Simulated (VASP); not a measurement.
These are PBEsol GGA, VASP's PBE PAW potentials (set 64) (plane waves; VASP) values and carry that method's errors.

VASP input:

KPOINTS:
```
Automatic mesh
0
Gamma
7 7 7
0 0 0
```

### INCAR
```
SYSTEM = SiS2
PREC = Accurate; ENCUT = 400; LREAL = .FALSE.
LASPH = .TRUE.; NBANDS = 60
EDIFF = 1E-7; NELM = 100; ALGO = Normal
ISMEAR = 0; SIGMA = 0.01
GGA = PS
LWAVE = .FALSE.; LCHARG = .FALSE.; NEDOS = 1001
LOPTICS = .TRUE.; CSHIFT = 0.1
```

File POSCAR:
```
SiS2
6.3008760
 -0.4393958865   0.4553205871   0.7743478217
  0.4393958865  -0.4553205871   0.7743478217
  0.4393958865   0.4553205871  -0.7743478217
Si S
2 4
Direct
  0.0000000000   0.7500000000   0.7500000000
  0.0000000000   0.2500000000   0.2500000000
  0.6803101688   0.8829777551   0.7973324137
  0.0856453413   0.3829777551   0.7026675863
  0.9143546587   0.6170222449   0.2973324137
  0.3196898312   0.1170222449   0.2026675863
```

POTCAR, in this order: Si S (PBE.64 set). Program: vasp_std.

Output

**OUTCAR**
```
 ion  position               nearest neighbor table
   1  0.000  0.750  0.750-   4 2.14   3 2.14   6 2.14   5 2.14   2 2.77   2 2.77
   2  0.000  0.250  0.250-   5 2.14   6 2.14   3 2.14   4 2.14   1 2.77   1 2.77
   3  0.680  0.883  0.797-   1 2.14   2 2.14
   4  0.086  0.383  0.703-   1 2.14   2 2.14
   5  0.914  0.617  0.297-   2 2.14   1 2.14
   6  0.320  0.117  0.203-   2 2.14   1 2.14
  LATTYP: Found a body centered orthorhombic cell.
 ALAT       =     5.5371579912
 B/A-ratio  =     1.0362422614
 C/A-ratio  =     1.7623010263
 Subroutine PRICEL returns:
 Original cell was already a primitive cell.
 Subroutine GETGRP returns: Found  8 space group operations
The static configuration has the point symmetry C_2h.
 The point group associated with its full space group is D_2h.
The dynamic configuration has the point symmetry C_2h.
 Subroutine INISYM returns: Found  8 space group operations
 Subroutine IBZKPT returns following result:
 Found     64 irreducible k-points:

 Following reciprocal coordinates:
            Coordinates               Weight
  0.000000  0.000000  0.000000      1.000000
  0.142857  0.000000  0.000000      4.000000
  0.285714  0.000000 -0.000000      4.000000
  0.428571  0.000000  0.000000      4.000000
  0.000000  0.142857  0.000000      4.000000
  0.142857  0.142857  0.000000      8.000000
  0.285714  0.142857  0.000000      8.000000
  0.428571  0.142857 -0.000000      8.000000
 -0.428571  0.142857  0.000000      8.000000
 -0.285714  0.142857  0.000000      8.000000
 -0.142857  0.142857  0.000000      4.000000
  0.000000  0.285714  0.000000      4.000000
  0.142857  0.285714  0.000000      8.000000
  0.285714  0.285714 -0.000000      8.000000
  0.428571  0.285714 -0.000000      8.000000
 -0.428571  0.285714  0.000000      8.000000
 -0.285714  0.285714  0.000000      4.000000
...
```

### OSZICAR
```
       N       E                     dE             d eps       ncg     rms          rms(c)
DAV:   1     0.107684918973E+03    0.10768E+03   -0.93677E+03  7680   0.359E+02
DAV:   2    -0.265119308001E+02   -0.13420E+03   -0.12610E+03  9624   0.985E+01
DAV:   3    -0.339461968027E+02   -0.74343E+01   -0.73221E+01  9552   0.218E+01
DAV:   4    -0.340272819314E+02   -0.81085E-01   -0.81053E-01  9360   0.251E+00
DAV:   5    -0.340285259005E+02   -0.12440E-02   -0.12439E-02  9460   0.308E-01    0.177E+01
DAV:   6    -0.331618153580E+02    0.86671E+00   -0.35650E-01  8840   0.193E+00    0.104E+01
DAV:   7    -0.330266893394E+02    0.13513E+00   -0.53158E-01  9192   0.193E+00    0.204E+00
DAV:   8    -0.330178400730E+02    0.88493E-02   -0.93049E-02  8600   0.851E-01    0.928E-01
DAV:   9    -0.330176400598E+02    0.20001E-03   -0.44385E-03  9048   0.180E-01    0.365E-01
DAV:  10    -0.330175755613E+02    0.64499E-04   -0.56006E-04  9240   0.645E-02    0.374E-01
DAV:  11    -0.330176086475E+02   -0.33086E-04   -0.17392E-04  8744   0.386E-02    0.525E-02
DAV:  12    -0.330176029613E+02    0.56862E-05   -0.26848E-05  8928   0.118E-02    0.144E-02
DAV:  13    -0.330176065310E+02   -0.35697E-05   -0.36912E-06  8792   0.493E-03    0.141E-02
DAV:  14    -0.330176065876E+02   -0.56654E-07   -0.11496E-07 10064   0.102E-03
   1 F= -.33017607E+02 E0= -.33017607E+02  d E =-.907987E-25
 imaginary and real dielectric function
```

OUTCAR:
```
------------------------ aborting loop because EDIFF is reached ----------------------------------------
  FORCE on cell =-STRESS in cart. coord.  units (eV):
  Direction    XX          YY          ZZ          XY          YZ          ZX
  --------------------------------------------------------------------------------------
  Total       -0.0150606      0.0379027     -0.0334084      0.0000000      0.0000000      0.0000000
  in kB       -0.1556616      0.3917497     -0.3452981      0.0000000      0.0000000      0.0000000
  external PRESSURE =      -0.0364033 kB  Pullay stress =       0.0000000 kB
  volume of cell :      155.01
      direct lattice vectors                 reciprocal lattice vectors
    -2.768578996  2.868918559  4.879069605     0.000000000  0.174281699  0.102478554
     2.768578996 -2.868918559  4.879069605     0.180598062  0.000000000  0.102478554
     2.768578996  2.868918559 -4.879069605     0.180598062  0.174281699  0.000000000
 POSITION                                       TOTAL-FORCE (eV/Angst)
 -----------------------------------------------------------------------------------
      4.15287      0.00000      0.00000         0.000000      0.000000     -0.000000
      1.38429      0.00000      0.00000        -0.000000      0.000000     -0.000000
      2.76858      1.70604      3.73715         0.000000     -0.001040      0.000256
      2.76858      1.16287     -1.14192         0.000000      0.001040      0.000256
     -0.00000      1.70604      6.02099        -0.000000     -0.001040     -0.000256
      0.00000      1.16287      1.14192        -0.000000      0.001040     -0.000256
 -----------------------------------------------------------------------------------
    total drift:                               -0.000000      0.000000      0.000000
  FREE ENERGIE OF THE ION-ELECTRON SYSTEM (eV)
  ---------------------------------------------------
  free  energy   TOTEN  =       -33.0176065876 eV

  energy  without entropy=      -33.0176065876  energy(sigma->0) =      -33.01760659

 plasma frequency squared (from intraband transitions) (eV^2)
  --------------------------------------------------------------------------------------
       0.000       0.000       0.000
       0.000       0.000       0.000
       0.000       0.000       0.000

 plasma frequency squared (from interband transitions, int dw w eps(2)(w)) (eV^2)
  --------------------------------------------------------------------------------------
     243.350       0.000       0.000       0.000       0.000       0.000
       0.000       0.000     240.347       0.000      -0.000      -0.000
       0.000       0.000      -0.000       0.000     240.420       0.000
```
(Selected blocks of OUTCAR.)

Without a dispersion term in the relaxation, distances and binding between the weakly bound layers, chains or molecules are unreliable, and so is what depends on them.

The compound is SiS2 in the sg72 structure. It was relaxed first.
